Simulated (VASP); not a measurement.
# AlBiTe3 (Pm-3m) in VASP: a series of runs

The runs below take AlBiTe3 through single point, relaxation of cell and atoms, with LDA.

All numbers are computed with VASP 6.6.1; they aren't measurements. Logs are shortened: lines on timing, memory, paths and dates and some standing lists are left out, and cuts for length are marked.

**1. The structure**

It takes space group Pm-3m (No. 221, cubic). Conventional cell: a = 5.335 Å, b = 5.335 Å, c = 5.335 Å, α = 90.00°, β = 90.00°, γ = 90.00°. Bi (site symmetry m-3m) has 12 Te at 3.77 Å as nearest neighbours. Around Al (site symmetry m-3m) lie 6 Te at 2.67 Å. Te (site symmetry 4/mmm) is surrounded by 2 Al at 2.67 Å.

The cell was built by a generator and needn't be a form met in nature.

**2. Single point, LDA**

Input file INCAR:

```
ALGO = Normal
EDIFF = 1E-6
ENCUT = 520
ISIF = 2
ISMEAR = 0
LASPH = True
LCHARG = True
LELF = True
LREAL = False
LVHAR = True
LWAVE = False
NBANDS = 26
NELM = 60
PREC = Accurate
SIGMA = 0.1
```

Input file KPOINTS:

```
k-points
0
Gamma
  4 4 4
```

Input file POSCAR:

```
AlBiTe3
1.0
    5.3350000000      0.0000000000      0.0000000000
    0.0000000000      5.3350000000      0.0000000000
    0.0000000000      0.0000000000      5.3350000000
Bi Al Te
1 1 3
Direct
    0.0000000000      0.0000000000      0.0000000000
    0.5000000000      0.5000000000      0.5000000000
    0.5000000000      0.5000000000      0.0000000000
    0.5000000000      0.0000000000      0.5000000000
    0.0000000000      0.5000000000      0.5000000000
```

Potentials or basis: VASP PAW LDA potentials, release 64 (Bi_d, Al, Te).

Run with:

```
> cat potpaw_LDA.64/Bi_d/POTCAR potpaw_LDA.64/Al/POTCAR potpaw_LDA.64/Te/POTCAR > POTCAR
> mpirun -np 1 vasp_std > vasp.out
```

OUTCAR:

```text
EDIFF = 1E-6
   ENCUT = 520
   ISIF = 2
   ISMEAR = 0
   LASPH = True
   LREAL = False
   NELM = 60
   PREC = Accurate

 ion  position               nearest neighbor table
   1  0.000  0.000  0.000-   3 3.77   4 3.77   5 3.77   4 3.77   5 3.77   3 3.77   5 3.77   5 3.77
                             3 3.77   4 3.77   4 3.77   3 3.77
   2  0.500  0.500  0.500-   3 2.67   4 2.67   5 2.67   3 2.67   4 2.67   5 2.67
   3  0.500  0.500  0.000-   2 2.67   2 2.67   1 3.77   1 3.77   1 3.77   1 3.77
   4  0.500  0.000  0.500-   2 2.67   2 2.67   1 3.77   1 3.77   1 3.77   1 3.77
   5  0.000  0.500  0.500-   2 2.67   2 2.67   1 3.77   1 3.77   1 3.77   1 3.77

  LATTYP: Found a simple cubic cell.
 ALAT       =     5.3350000000

  Lattice vectors:

 A1 = (   5.3350000000,   0.0000000000,   0.0000000000)
 A2 = (   0.0000000000,   5.3350000000,   0.0000000000)
 A3 = (   0.0000000000,   0.0000000000,   5.3350000000)

Analysis of symmetry for initial positions (statically):
=====================================================================
 Subroutine PRICEL returns:
 Original cell was already a primitive cell.

 Routine SETGRP: Setting up the symmetry group for a
 simple cubic supercell.

 Subroutine GETGRP returns: Found 48 space group operations
 (whereof 48 operations were pure point group operations)
 out of a pool of 48 trial point group operations.

The static configuration has the point symmetry O_h .

Analysis of symmetry for dynamics (positions and initial velocities):
=====================================================================
 Subroutine PRICEL returns:
 Original cell was already a primitive cell.

 Routine SETGRP: Setting up the symmetry group for a
 simple cubic supercell.

 Subroutine GETGRP returns: Found 48 space group operations
 (whereof 48 operations were pure point group operations)
 out of a pool of 48 trial point group operations.

The dynamic configuration has the point symmetry O_h .

 Subroutine INISYM returns: Found 48 space group operations
 (whereof 48 operations are pure point group operations),
 and found     1 'primitive' translations

----------------------------------------------------------------------------------------

                                     Primitive cell

  volume of cell :     151.8460

  direct lattice vectors                    reciprocal lattice vectors
     5.335000000  0.000000000  0.000000000     0.187441425  0.000000000  0.000000000
     0.000000000  5.335000000  0.000000000     0.000000000  0.187441425  0.000000000
     0.000000000  0.000000000  5.335000000     0.000000000  0.000000000  0.187441425

  length of vectors
     5.335000000  5.335000000  5.335000000     0.187441425  0.187441425  0.187441425

  position of ions in fractional coordinates (direct lattice)
     0.000000000  0.000000000  0.000000000
     0.500000000  0.500000000  0.500000000
     0.500000000  0.500000000  0.000000000
     0.500000000  0.000000000  0.500000000
     0.000000000  0.500000000  0.500000000

  ion indices of the primitive-cell ions
   primitive index   ion index
                 1           1
                 2           2
                 3           3
                 4           4
                 5           5

----------------------------------------------------------------------------------------

 KPOINTS: k-points

Automatic generation of k-mesh.
 Grid dimensions read from file:
 generate k-points for:    4    4    4

 Generating k-lattice:

  Cartesian coordinates                     Fractional coordinates (reciprocal lattice)
     0.046860356  0.000000000  0.000000000     0.250000000  0.000000000  0.000000000
     0.000000000  0.046860356  0.000000000     0.000000000  0.250000000  0.000000000
     0.000000000  0.000000000  0.046860356     0.000000000  0.000000000  0.250000000

  Length of vectors
     0.046860356  0.046860356  0.046860356

  Shift w.r.t. Gamma in fractional coordinates (k-lattice)
     0.000000000  0.000000000  0.000000000

 Subroutine IBZKPT returns following result:
 ===========================================

 Found     10 irreducible k-points:

 Following reciprocal coordinates:
            Coordinates               Weight
  0.000000  0.000000  0.000000      1.000000
  0.250000  0.000000  0.000000      6.000000
  0.500000  0.000000  0.000000      3.000000
  0.250000  0.250000  0.000000     12.000000
  0.500000  0.250000  0.000000     12.000000
  0.500000  0.500000  0.000000      3.000000
  0.250000  0.250000  0.250000      8.000000
  0.500000  0.250000  0.250000     12.000000
  0.500000  0.500000  0.250000      6.000000
  0.500000  0.500000  0.500000      1.000000
   k-points           NKPTS =     10   k-points in BZ     NKDIM =     10   number of bands    NBANDS=     26
   number of dos      NEDOS =    301   number of ions     NIONS =      5
   total plane-waves  NPLWV =  64000
   dimension x,y,z NGX =    40 NGY =   40 NGZ =   40
   dimension x,y,z NGXF=    80 NGYF=   80 NGZF=   80
   ions per type =               1   1   3
   NGX,Y,Z   is equivalent  to a cutoff of  12.46, 12.46, 12.46 a.u.
   NGXF,Y,Z  is equivalent  to a cutoff of  24.93, 24.93, 24.93 a.u.
 SYSTEM =  unknown system
   PREC   = accura    normal or accurate (medium, high low for compatibility)
   ISTART =      0    job   : 0-new  1-cont  2-samecut
   ICHARG =      2    charge: 1-file 2-atom 10-const
   ISPIN  =      1    spin polarized calculation?
   LNONCOLLINEAR =      F non collinear calculations
   LSORBIT =      F    spin-orbit coupling
   LASPH  =      T    aspherical Exc in radial PAW
   ENCUT  =  520.0 eV  38.22 Ry    6.18 a.u.   9.92  9.92  9.92*2*pi/ulx,y,z
   NELM   =     60;   NELMIN=  2; NELMDL= -5     # of ELM steps
   EDIFF  = 0.1E-05   stopping-criterion for ELM
   LREAL  =      F    real-space projection
   EDIFFG = 0.1E-04   stopping-criterion for IOM
   NSW    =      0    number of steps for IOM
   IBRION =     -1    ionic relax: 0-MD 1-quasi-New 2-CG
   NFREE  =      0    steps in history (QN), initial steepest desc. (CG)
   ISIF   =      2    stress and relaxation
   ISYM   =      2    0-nonsym 1-usesym 2-fastsym
   POTIM  = 0.5000    time-step for ionic-motion
   TEBEG  =    0.0;   TEEND  =   0.0 temperature during run
   PSTRESS=    0.0 pullay stress
   NELECT =      36.0000    total number of electrons
   NUPDOWN=      -1.0000    fix difference up-down
   EMIN   =  10.00;   EMAX   =-10.00  energy-range for DOS
   EFERMI =   0.00;   METHOD = LEGACY
   ISMEAR =     0;   SIGMA  =   0.10  broadening in eV -4-tet -1-fermi 0-gaus
   EFERMI_NEDOS =   21; number of points for ismear=-14 and -15
   IALGO  =     38    algorithm
   IMIX   =      4    mixing-type and parameters
     AMIX     =   0.40;   BMIX     =  1.00
     AMIX_MAG =   1.60;   BMIX_MAG =  1.00
  volume/ion in A,a.u.               =      30.37       204.94
  Fermi-wavevector in a.u.,A,eV,Ry     =   1.013230  1.914726 13.968209  1.026634
  Thomas-Fermi vector in A             =   2.146386
   LORBIT       =      0    0 simple, 1 ext, 2 COOP (PROOUT), +10 PAW based schemes
   GGA     = CA    functional components
   LHFCALC =     F    Hartree Fock is set to
   AEXX    =    0.0000 exact exchange contribution
   IVDW    =     0    specifies the selected vdW correction
   LEPSILON=     F    determine dielectric tensor
   LRPA    =     F    only Hartree local field effects (RPA)
 non-spin polarized calculation
 Gauss-broadening in eV      SIGMA  =   0.10
  energy-cutoff  :      520.00
  volume of cell :      151.85
 maximum number of plane-waves:      4130
 NGX is ok and might be reduce to    40
   NGX = 19   NGY = 19   NGZ = 19

 number of electron      36.0000017 magnetization

 Free energy of the ion-electron system (eV)
  ---------------------------------------------------
  ext. energy  EPLUGINS =         0.00000000
  ---------------------------------------------------
  free energy    TOTEN  =       -19.20801963 eV

  energy without entropy =      -19.18723836  energy(sigma->0) =      -19.19762900

 E-fermi :   5.8802     XC(G=0):  -9.6404

 val. band max:        5.8505496538   @ k =   0.5000   0.2500   0.2500
 cond. band min:       5.9547941838   @ k =   0.5000   0.2500   0.2500
 fundamental gap:      0.1042445301
 Fermi energy:         5.8801631544

 k-point     1 :       0.0000    0.0000    0.0000
  band No.  band energies     occupation
      1     -17.3237      2.00000
      2     -17.3237      2.00000
      3     -17.3222      2.00000
      4     -17.3222      2.00000
      5     -17.3222      2.00000
      6      -6.9313      2.00000
[... 18 lines left out ...]
     25       9.6327      0.00000
     26       9.9626      0.00000

 k-point     2 :       0.2500    0.0000    0.0000
  band No.  band energies     occupation
      1     -17.3236      2.00000
      2     -17.3232      2.00000
      3     -17.3224      2.00000
      4     -17.3224      2.00000
      5     -17.3222      2.00000
      6      -6.6765      2.00000
[... 18 lines left out ...]
     25      11.0452      0.00000
     26      11.0521      0.00000

 k-point     3 :       0.5000    0.0000    0.0000
  band No.  band energies     occupation
      1     -17.3236      2.00000
      2     -17.3227      2.00000
      3     -17.3226      2.00000
      4     -17.3226      2.00000
      5     -17.3222      2.00000
      6      -6.1415      2.00000
[... 18 lines left out ...]
     25      12.0117      0.00000
     26      12.6831      0.00000

 k-point     4 :       0.2500    0.2500    0.0000
  band No.  band energies     occupation
      1     -17.3234      2.00000
      2     -17.3229      2.00000
      3     -17.3226      2.00000
      4     -17.3224      2.00000
      5     -17.3224      2.00000
      6      -6.4293      2.00000
[... 18 lines left out ...]
     25      11.2968      0.00000
     26      11.6413      0.00000

 k-point     5 :       0.5000    0.2500    0.0000
  band No.  band energies     occupation
      1     -17.3233      2.00000
      2     -17.3228      2.00000
      3     -17.3226      2.00000
      4     -17.3225      2.00000
      5     -17.3224      2.00000
      6      -5.9083      2.00000
[... 18 lines left out ...]
     25      12.0865      0.00000
     26      12.2220      0.00000

 k-point     6 :       0.5000    0.5000    0.0000
  band No.  band energies     occupation
      1     -17.3231      2.00000
      2     -17.3230      2.00000
      3     -17.3225      2.00000
      4     -17.3225      2.00000
      5     -17.3222      2.00000
      6      -5.4001      2.00000
[... 18 lines left out ...]
     25      12.4933      0.00000
     26      13.5257      0.00000

 k-point     7 :       0.2500    0.2500    0.2500
  band No.  band energies     occupation
      1     -17.3229      2.00000
      2     -17.3229      2.00000
      3     -17.3226      2.00000
      4     -17.3226      2.00000
      5     -17.3226      2.00000
      6      -6.1926      2.00000
[... 18 lines left out ...]
     25      11.7814      0.00000
     26      11.8106      0.00000

 k-point     8 :       0.5000    0.2500    0.2500
  band No.  band energies     occupation
      1     -17.3229      2.00000
      2     -17.3228      2.00000
      3     -17.3228      2.00000
      4     -17.3226      2.00000
      5     -17.3224      2.00000
      6      -5.6947      2.00000
[... 18 lines left out ...]
     25      11.9131      0.00000
     26      12.1591      0.00000

 k-point     9 :       0.5000    0.5000    0.2500
  band No.  band energies     occupation
      1     -17.3230      2.00000
      2     -17.3228      2.00000
      3     -17.3228      2.00000
      4     -17.3226      2.00000
      5     -17.3222      2.00000
      6      -5.2360      2.00000
[... 18 lines left out ...]
     25      12.1769      0.00000
     26      12.8004      0.00000

 k-point    10 :       0.5000    0.5000    0.5000
  band No.  band energies     occupation
      1     -17.3230      2.00000
      2     -17.3230      2.00000
      3     -17.3230      2.00000
      4     -17.3221      2.00000
      5     -17.3221      2.00000
      6      -5.0315      2.00000
[... 18 lines left out ...]
     25      11.5442      0.00000
     26      11.7288      0.00000

------------------------ aborting loop because EDIFF is reached ----------------------------------------

  FORCE on cell =-STRESS in cart. coord.  units (eV):
  Direction    XX          YY          ZZ          XY          YZ          ZX
  --------------------------------------------------------------------------------------
  -------------------------------------------------------------------------------------
  Total       -2.9350917     -2.9350917     -2.9350917      0.0000000      0.0000000     -0.0000000
  in kB      -30.9691290    -30.9691290    -30.9691290      0.0000000      0.0000000     -0.0000000
  external PRESSURE =     -30.9691290 kB  Pullay stress =       0.0000000 kB

 VOLUME and BASIS-vectors are now :
 -----------------------------------------------------------------------------
  energy-cutoff  :      520.00
  volume of cell :      151.85
      direct lattice vectors                 reciprocal lattice vectors
     5.335000000  0.000000000  0.000000000     0.187441425  0.000000000  0.000000000
     0.000000000  5.335000000  0.000000000     0.000000000  0.187441425  0.000000000
     0.000000000  0.000000000  5.335000000     0.000000000  0.000000000  0.187441425

 POSITION                                       TOTAL-FORCE (eV/Angst)
 -----------------------------------------------------------------------------------
      0.00000      0.00000      0.00000         0.000000      0.000000      0.000000
      2.66750      2.66750      2.66750         0.000000      0.000000      0.000000
      2.66750      2.66750      0.00000         0.000000      0.000000      0.000000
      2.66750      0.00000      2.66750         0.000000      0.000000      0.000000
      0.00000      2.66750      2.66750         0.000000      0.000000      0.000000
 -----------------------------------------------------------------------------------
    total drift:                                0.000000     -0.000000     -0.000000

  FREE ENERGIE OF THE ION-ELECTRON SYSTEM (eV)
  ---------------------------------------------------
  free  energy   TOTEN  =       -19.2080196291 eV

  energy  without entropy=      -19.1872383611  energy(sigma->0) =      -19.19762900
```

Wall time 25 s (1 thread of Intel Xeon Platinum 8375C at 2.90GHz (Ice Lake), shared host); peak memory 0.22 GiB.

What came out:

| Item | Value |
| --- | --- |
| Free energy | -19.2080 eV |
| Pressure | -3.1 GPa |
| Band gap on the k mesh | none (metal or under the smearing width) |

Caveat: spin-orbit coupling is left out, which moves the levels of the heavy elements.

**3. Single point, LDA**

This run uses another cell than the first one, of 28.26 Å³/atom, 0.931 times its volume.

Input file INCAR:

```
SYSTEM = AlBiTe3
ALGO     = Normal         ! electronic algorithm
EDIFF    = 1E-7           ! SCF threshold, eV
ENCUT    = 520            ! plane-wave cutoff, eV
GGA      = CA             ! functional
ISIF     = 2              ! what is computed and relaxed
ISMEAR   = 0              ! smearing method
LASPH    = .TRUE.         ! aspherical terms in the spheres
LCHARG   = .TRUE.         ! write CHGCAR
LELF     = .TRUE.         ! ELF
LREAL    = .FALSE.        ! projectors in reciprocal space
LVHAR    = .TRUE.       
LWAVE    = .FALSE.        ! write WAVECAR
NBANDS   = 26             ! bands
NELM     = 100            ! most SCF steps
PREC     = Accurate       ! precision mode
SIGMA    = 0.1            ! smearing width, eV
```

Input file KPOINTS:

```
k-points
0
G
  6 6 6
  0 0 0
```

Changes to POSCAR since step 2:

```diff
@@ -2,5 +2,5 @@
 1.0
-    5.3350000000      0.0000000000      0.0000000000
-    0.0000000000      5.3350000000      0.0000000000
-    0.0000000000      0.0000000000      5.3350000000
+    5.2085664522      0.0000000000      0.0000000000
+    0.0000000000      5.2085664522      0.0000000000
+    0.0000000000      0.0000000000      5.2085664522
 Bi Al Te
```

Potentials or basis: VASP PAW LDA potentials, release 64 (Bi_d, Al, Te).

Run with:

```
> cat potpaw_LDA.64/Bi_d/POTCAR potpaw_LDA.64/Al/POTCAR potpaw_LDA.64/Te/POTCAR > POTCAR
> mpirun -np 1 vasp_std > vasp.out
```

Wall time 45 s (1 thread of Intel Xeon Platinum 8375C at 2.90GHz (Ice Lake), shared host); peak memory 0.24 GiB.

Results (log left out):

```yaml
Free_energy: -19.3115 eV
Pressure: 0.2 GPa
Band_gap_on_the_k_mesh: none (metal or under the smearing width)
```

Levels at points of the mesh, in eV from the Fermi level:
```
           k point  band 16  band 17  band 18  band 19  band 20  band 21
(0.00, 0.00, 0.00)    -1.35    -1.04    -1.04    -1.04     2.34     2.34
(0.50, 0.00, 0.00)    -1.72    -0.80    -0.67    -0.67     0.96     0.96
(0.50, 0.50, 0.00)    -2.18    -0.94    -0.84     0.79     1.22     1.22
(0.50, 0.50, 0.50)     0.83     0.83     0.83     1.98     1.98     1.98
```

Caveat: spin-orbit coupling is left out, which moves the levels of the heavy elements.

(Part 1 of 2 ends here.)
